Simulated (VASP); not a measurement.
# Mg3Pd16F6 in VASP: single point with LDA

Aim: the single point of Mg3Pd16F6 with LDA.

Everything below comes from runs of VASP 6.6.1. Logs are shortened: lines on timing, memory, paths and dates and some standing lists are left out, and cuts for length are marked.

### Step 1. The cell of the first run

The cell holds a slab with vacuum, 25 atoms: a = 5.369 Å, b = 5.369 Å, c = 27.827 Å, α = 90.00°, β = 90.00°, γ = 120.00°.

### Step 2. Single point, LDA

INCAR

```
SYSTEM = Mg3Pd16F6
PREC = Accurate
ENCUT = 520
EDIFF = 1E-6
ISMEAR = -1
SIGMA = 0.05
LREAL = Auto
LASPH = .True.
NELM = 100
ALGO = Normal
ISIF = 2
LWAVE = .False.
LCHARG = .False.
LDIPOL = .True.
IDIPOL = 3
DIPOL = 0.5 0.5 0.523
GGA = CA
NBANDS = 122
KPAR = 4
```

KPOINTS

```
Automatic mesh
0
Gamma
  12 12 1
  0 0 0
```

POSCAR

```
Mg3Pd16F6
1.0
    5.3693575035      0.0000000000      0.0000000000
   -2.6846787517      4.6500000000      0.0000000000
    0.0000000000      0.0000000000     27.8265320234
Pd F Mg
16 6 3
Direct
    0.0000000000      0.0000000000      0.3054638642
    0.0000000000      0.5000000000      0.3054638642
    0.5000000000      0.0000000000      0.3054638642
    0.5000000000      0.5000000000      0.3054638642
    0.3333333333      0.1666666667      0.3861743367
    0.3333333333      0.6666666667      0.3861743367
    0.8333333333      0.1666666667      0.3861743367
    0.8333333333      0.6666666667      0.3861743367
    0.1668303633      0.3334552408      0.4687235681
    0.1666666667      0.8333333333      0.4686611643
    0.6665447592      0.3333751225      0.4687235681
    0.6666248775      0.8331696367      0.4687235681
    0.0001239056      0.0000970519      0.5517682662
   -0.0000970519      0.5000268538      0.5517682662
    0.4999731462     -0.0001239056      0.5517682662
    0.5000000000      0.5000000000      0.5521432734
    0.5000000000      0.5000000000      0.6566438468
    0.8333333333      0.1666666667      0.6569208561
    0.1666666667      0.8333333333      0.6569071293
    0.4999832560      0.8328873234      0.7242023381
    0.8329040674      0.5000167440      0.7242023381
    0.1671126766      0.1670959326      0.7242023381
    0.4999921645      0.1665796265      0.6902175662
    0.8334203735      0.8334125380      0.6902175662
    0.1665874620      0.5000078355      0.6902175662
```

Potentials or basis: VASP PAW LDA potentials, release 64 (Pd, F, Mg).

The run is started by

```console
$ cat potpaw_LDA.64/Pd/POTCAR potpaw_LDA.64/F/POTCAR potpaw_LDA.64/Mg/POTCAR > POTCAR
$ mpirun -np 4 vasp_std > vasp.out
```

OUTCAR:

```text
SYSTEM = Mg3Pd16F6
   PREC = Accurate
   ENCUT = 520
   EDIFF = 1E-6
   ISMEAR = -1
   LREAL = Auto
   LASPH = .True.
   NELM = 100
   ISIF = 2
   GGA = CA

 ion  position               nearest neighbor table
   1  0.000  0.000  0.305-   2 2.68   2 2.68   4 2.68   4 2.68   3 2.68   3 2.68   8 2.73   5 2.73
                             7 2.73
   2  0.000  0.500  0.305-   1 2.68   1 2.68   3 2.68   3 2.68   4 2.68   4 2.68   7 2.73   6 2.73
                             8 2.73
   3  0.500  0.000  0.305-   4 2.68   4 2.68   2 2.68   2 2.68   1 2.68   1 2.68   6 2.73   7 2.73
                             5 2.73
   4  0.500  0.500  0.305-   3 2.68   3 2.68   1 2.68   1 2.68   2 2.68   2 2.68   5 2.73   8 2.73
                             6 2.73
   5  0.333  0.167  0.386-   6 2.68   6 2.68   8 2.68   8 2.68   7 2.68   7 2.68   4 2.73   1 2.73
                             3 2.73  10 2.77  11 2.77   9 2.77
   6  0.333  0.667  0.386-   5 2.68   5 2.68   7 2.68   7 2.68   8 2.68   8 2.68   3 2.73   2 2.73
                             4 2.73  10 2.77   9 2.77  12 2.77
   7  0.833  0.167  0.386-   8 2.68   8 2.68   6 2.68   6 2.68   5 2.68   5 2.68   2 2.73   3 2.73
                             1 2.73  11 2.77  12 2.77   9 2.77
   8  0.833  0.667  0.386-   7 2.68   7 2.68   5 2.68   5 2.68   6 2.68   6 2.68   1 2.73   4 2.73
                             2 2.73  10 2.77  12 2.77  11 2.77
   9  0.167  0.333  0.469-  12 2.68  11 2.68  10 2.68  10 2.68  12 2.69  11 2.69   6 2.77   5 2.77
[... 13 lines left out ...]
  16  0.500  0.500  0.552-  14 2.68  13 2.68  15 2.68  15 2.69  13 2.69  14 2.69  12 2.79  11 2.79
                             9 2.79
  17  0.500  0.500  0.657-  23 2.02  24 2.02  25 2.02
  18  0.833  0.167  0.657-  23 2.02  25 2.02  24 2.02
  19  0.167  0.833  0.657-  25 2.02  23 2.02  24 2.02
  20  0.500  0.833  0.724-  25 2.02  24 2.02  23 2.03
  21  0.833  0.500  0.724-  24 2.02  23 2.02  25 2.03
  22  0.167  0.167  0.724-  23 2.02  25 2.02  24 2.03
  23  0.500  0.167  0.690-  18 2.02  19 2.02  17 2.02  22 2.02  21 2.02  20 2.03  25 3.10  24 3.10
                            24 3.10  25 3.10  24 3.10  25 3.10
  24  0.833  0.833  0.690-  18 2.02  19 2.02  17 2.02  21 2.02  20 2.02  22 2.03  25 3.10  23 3.10
                            25 3.10  23 3.10  23 3.10  25 3.10
  25  0.167  0.500  0.690-  18 2.02  19 2.02  17 2.02  20 2.02  22 2.02  21 2.03  23 3.10  24 3.10
                            24 3.10  23 3.10  23 3.10  24 3.10

  LATTYP: Found a hexagonal cell.
 ALAT       =     5.3693575035
 C/A-ratio  =     5.1824695981

  Lattice vectors:

 A1 = (   5.3693575035,   0.0000000000,   0.0000000000)
 A2 = (  -2.6846787517,   4.6500000000,   0.0000000000)
 A3 = (   0.0000000000,   0.0000000000,  27.8265320234)

Analysis of symmetry for initial positions (statically):
=====================================================================
 Subroutine PRICEL returns:
 Original cell was already a primitive cell.

 Routine SETGRP: Setting up the symmetry group for a
 hexagonal supercell.

 Subroutine GETGRP returns: Found  3 space group operations
 (whereof  1 operations were pure point group operations)
 out of a pool of 24 trial point group operations.

The static configuration has the point symmetry C_1 .
 The point group associated with its full space group is C_3 .

Analysis of symmetry for dynamics (positions and initial velocities):
=====================================================================
 Subroutine PRICEL returns:
 Original cell was already a primitive cell.

 Routine SETGRP: Setting up the symmetry group for a
 hexagonal supercell.

 Subroutine GETGRP returns: Found  3 space group operations
 (whereof  1 operations were pure point group operations)
 out of a pool of 24 trial point group operations.

The dynamic configuration has the point symmetry C_1 .
 The point group associated with its full space group is C_3 .

 Subroutine INISYM returns: Found  3 space group operations
 (whereof  1 operations are pure point group operations),
 and found     1 'primitive' translations

----------------------------------------------------------------------------------------

                                     Primitive cell

  volume of cell :     694.7593

  direct lattice vectors                    reciprocal lattice vectors
     5.369357503  0.000000000  0.000000000     0.186242022  0.107526882  0.000000000
    -2.684678752  4.650000000  0.000000000     0.000000000  0.215053763  0.000000000
     0.000000000  0.000000000 27.826532023     0.000000000  0.000000000  0.035936925

  length of vectors
     5.369357503  5.369357503 27.826532023     0.215053763  0.215053763  0.035936925

[... 71 lines left out ...]
     0.017921147  0.017921147  0.035936925

  Shift w.r.t. Gamma in fractional coordinates (k-lattice)
     0.000000000  0.000000000  0.000000000

 Subroutine IBZKPT returns following result:
 ===========================================

 Found     26 irreducible k-points:

 Following reciprocal coordinates:
            Coordinates               Weight
  0.000000  0.000000  0.000000      1.000000
  0.083333  0.000000  0.000000      6.000000
  0.166667  0.000000  0.000000      6.000000
  0.250000  0.000000  0.000000      6.000000
  0.333333  0.000000  0.000000      6.000000
  0.416667 -0.000000  0.000000      6.000000
[... 16 lines left out ...]
  0.250000  0.250000  0.000000      6.000000
  0.333333  0.250000  0.000000      6.000000
 [... further k-points ...]
   k-points           NKPTS =     26   k-points in BZ     NKDIM =     26   number of bands    NBANDS=    122
   number of dos      NEDOS =    301   number of ions     NIONS =     25
   total plane-waves  NPLWV = 336000
   dimension x,y,z NGX =    40 NGY =   40 NGZ =  210
   dimension x,y,z NGXF=    80 NGYF=   80 NGZF=  420
   ions per type =              16   6   3
   NGX,Y,Z   is equivalent  to a cutoff of  12.38, 12.38, 12.55 a.u.
   NGXF,Y,Z  is equivalent  to a cutoff of  24.77, 24.77, 25.09 a.u.
 SYSTEM =  Mg3Pd16F6
   PREC   = accura    normal or accurate (medium, high low for compatibility)
   ISTART =      0    job   : 0-new  1-cont  2-samecut
   ICHARG =      2    charge: 1-file 2-atom 10-const
   ISPIN  =      1    spin polarized calculation?
   LNONCOLLINEAR =      F non collinear calculations
   LSORBIT =      F    spin-orbit coupling
   LASPH  =      T    aspherical Exc in radial PAW
   ENCUT  =  520.0 eV  38.22 Ry    6.18 a.u.   9.98  9.98 51.74*2*pi/ulx,y,z
   NELM   =    100;   NELMIN=  2; NELMDL= -5     # of ELM steps
   EDIFF  = 0.1E-05   stopping-criterion for ELM
   LREAL  =      T    real-space projection
   EDIFFG = 0.1E-04   stopping-criterion for IOM
   NSW    =      0    number of steps for IOM
   IBRION =     -1    ionic relax: 0-MD 1-quasi-New 2-CG
   NFREE  =      0    steps in history (QN), initial steepest desc. (CG)
   ISIF   =      2    stress and relaxation
   ISYM   =      2    0-nonsym 1-usesym 2-fastsym
   POTIM  = 0.5000    time-step for ionic-motion
   TEBEG  =    0.0;   TEEND  =   0.0 temperature during run
   PSTRESS=    0.0 pullay stress
   NELECT =     208.0000    total number of electrons
   NUPDOWN=      -1.0000    fix difference up-down
   EMIN   =  10.00;   EMAX   =-10.00  energy-range for DOS
   EFERMI =   0.00;   METHOD = LEGACY
   ISMEAR =    -1;   SIGMA  =   0.05  broadening in eV -4-tet -1-fermi 0-gaus
   EFERMI_NEDOS =   21; number of points for ismear=-14 and -15
   IALGO  =     38    algorithm
   IMIX   =      4    mixing-type and parameters
     AMIX     =   0.40;   BMIX     =  1.00
     AMIX_MAG =   1.60;   BMIX_MAG =  1.00
  volume/ion in A,a.u.               =      27.79       187.54
  Fermi-wavevector in a.u.,A,eV,Ry     =   1.095177  2.069585 16.319013  1.199414
  Thomas-Fermi vector in A             =   2.231496
   LORBIT       =      0    0 simple, 1 ext, 2 COOP (PROOUT), +10 PAW based schemes
   GGA     = CA    functional components
   LHFCALC =     F    Hartree Fock is set to
   AEXX    =    0.0000 exact exchange contribution
   IVDW    =     0    specifies the selected vdW correction
   LEPSILON=     F    determine dielectric tensor
   LRPA    =     F    only Hartree local field effects (RPA)
 non-spin polarized calculation
  energy-cutoff  :      520.00
  volume of cell :      694.76
 maximum number of plane-waves:     18786
   NGX = 19   NGY = 19   NGZ =103

 dipolmoment           0.000000      0.000000      0.011082 electrons x Angstroem

 number of electron     207.9999993 magnetization

 dipolmoment           0.000000      0.000000     -0.039056 electrons x Angstroem

 Free energy of the ion-electron system (eV)
  ---------------------------------------------------
  ext. energy  EPLUGINS =         0.00000000
  ---------------------------------------------------
  free energy    TOTEN  =      -149.47379216 eV

  energy without entropy =     -149.20383456  energy(sigma->0) =     -149.33881336

 E-fermi :   0.7854     XC(G=0):  -6.6141

 val. band max:        0.7822784205   @ k =   0.4167   0.1667   0.0000
 cond. band min:       0.7857577597   @ k =   0.2500   0.0000   0.0000
 fundamental gap:      0.0034793392
 Fermi energy:         0.7853654821

 k-point     1 :       0.0000    0.0000    0.0000
  band No.  band energies     occupation
      1     -23.8055      2.00000
      2     -23.1803      2.00000
      3     -23.1621      2.00000
      4     -23.0143      2.00000
      5     -23.0143      2.00000
      6     -22.8984      2.00000
[... 2845 lines left out ...]
    115       4.4076      0.00000
    116       4.9694      0.00000

 [... further k-points ...]

 [bands above 116 left out]

------------------------ aborting loop because EDIFF is reached ----------------------------------------

 vacuum level on the upper side and lower side of the slab       (xc-potential included)        -0.250         0.058

  FORCE on cell =-STRESS in cart. coord.  units (eV):
  Direction    XX          YY          ZZ          XY          YZ          ZX
  --------------------------------------------------------------------------------------
  -------------------------------------------------------------------------------------
  Total      -13.2330003    -13.2330003    -10.1931655     -0.0000003      0.0000000     -0.0000000
  in kB      -30.5164876    -30.5164876    -23.5063554     -0.0000007      0.0000000     -0.0000000
  external PRESSURE =     -28.1797768 kB  Pullay stress =       0.0000000 kB

 VOLUME and BASIS-vectors are now :
 -----------------------------------------------------------------------------
  energy-cutoff  :      520.00
  volume of cell :      694.76
      direct lattice vectors                 reciprocal lattice vectors
     5.369357503  0.000000000  0.000000000     0.186242022  0.107526882  0.000000000
    -2.684678752  4.650000000  0.000000000     0.000000000  0.215053763  0.000000000
     0.000000000  0.000000000 27.826532023     0.000000000  0.000000000  0.035936925

 POSITION                                       TOTAL-FORCE (eV/Angst)
 -----------------------------------------------------------------------------------
      0.00000      0.00000      8.50000         0.000144     -0.000183      0.006043
     -1.34234      2.32500      8.50000         0.000087      0.000216      0.006043
      2.68468      0.00000      8.50000        -0.000231     -0.000033      0.006043
      1.34234      2.32500      8.50000        -0.000000     -0.000000      0.005539
      1.34234      0.77500     10.74589        -0.000372      0.002864      0.306768
     -0.00000      3.10000     10.74589         0.002667     -0.001110      0.306768
[... 17 lines left out ...]
      2.23749      3.87537     19.20636         0.000460      0.001716      0.049315
     -0.44789      2.32504     19.20636        -0.001716     -0.000459      0.049315
 -----------------------------------------------------------------------------------
    total drift:                                0.000001      0.000001      0.004653

  FREE ENERGIE OF THE ION-ELECTRON SYSTEM (eV)
  ---------------------------------------------------
  free  energy   TOTEN  =      -149.4737921563 eV

  energy  without entropy=     -149.2038345626  energy(sigma->0) =     -149.33881336

 vacuum level on the upper side and lower side of the slab         6.107         6.421
```

It took 28 min on 4 MPI ranks of Intel Xeon 6975P-C (Granite Rapids), shared host; peak memory 1.5 GiB.

Results:

```
Free energy            : -149.4738 eV
Largest force          : 0.539 eV/Å
Band gap on the k mesh : zero (bands 104 and 105 overlap by 0.62 eV)
```

Forces on the atoms (eV/Å):
```
Pd   0.000  0.000  0.006
Pd   0.000  0.000  0.006
Pd   0.000  0.000  0.006
Pd   0.000  0.000  0.006
Pd   0.000  0.003  0.307
Pd   0.003 -0.001  0.307
Pd   0.000  0.000  0.315
Pd  -0.002 -0.002  0.307
Pd  -0.001 -0.001  0.047
Pd   0.000  0.000  0.048
Pd   0.001  0.000  0.047
Pd   0.000  0.001  0.047
Pd   0.000 -0.001 -0.320
Pd   0.001  0.000 -0.320
Pd   0.000  0.000 -0.320
Pd   0.000  0.000 -0.271
F    0.000  0.000  0.402
F    0.000  0.000  0.426
F    0.000  0.000  0.426
F    0.000  0.000 -0.539
F    0.000  0.000 -0.539
F    0.000  0.000 -0.539
Mg   0.001 -0.001  0.049
Mg   0.000  0.002  0.049
Mg  -0.002  0.000  0.049
```

Levels at points of the mesh, in eV from the Fermi level:
```csv
k point,band 101,band 102,band 103,band 104,band 105,band 106,band 107,band 108
"(0.00, 0.00, 0.00)",0.25,0.27,0.43,0.43,0.43,0.47,0.47,0.47
"(0.50, 0.00, 0.00)",-0.32,-0.30,-0.05,-0.05,0.02,0.02,0.21,0.21
```
